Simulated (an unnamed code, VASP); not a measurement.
GeSO in VASP and in the unnamed code

```
Ge O S
1.0
     2.80353    0.00000    0.00000
    -1.40177    2.42793    0.00000
     0.00000    0.00000   32.00000
Ge O S
1 1 1
Direct
  0.00000 0.00000 0.50000
  0.33333 0.66667 0.53715
  0.66667 0.33333 0.46285
```

The cell was built by a generator and needn't be a form met in nature.

Alike in both runs: task single point; functional PBE; dispersion D3(BJ); k mesh 9 × 9 × 1; occupations gaussian, width 0.1 eV; no spin polarisation.

```csv
,VASP,unnamed code
version,VASP 6.6.1,unnamed code
potentials or method,"VASP PAW PBE potentials, release 64 (Ge_d, O, S)","scalar-relativistic, plane waves, PAW"
plane-wave cutoff (eV),520,420
valence electrons in the cell,26,26
```

VASP gave:

- gap on the k mesh at the Fermi level (eV): 1.86
- least direct gap on the mesh (eV): 2.92
- rms of the force components (eV/Å): 5.277

**Question.** Which values does the unnamed code return?

**Answer.** gap on the k mesh at the Fermi level (eV): 1.85; least direct gap on the mesh (eV): 2.92; rms of the force components (eV/Å): 5.351.

Atom by atom the forces differ by 0.075 eV/Å (rms over components). With one functional, cell and mesh, what is left measures potentials, basis and numerics.
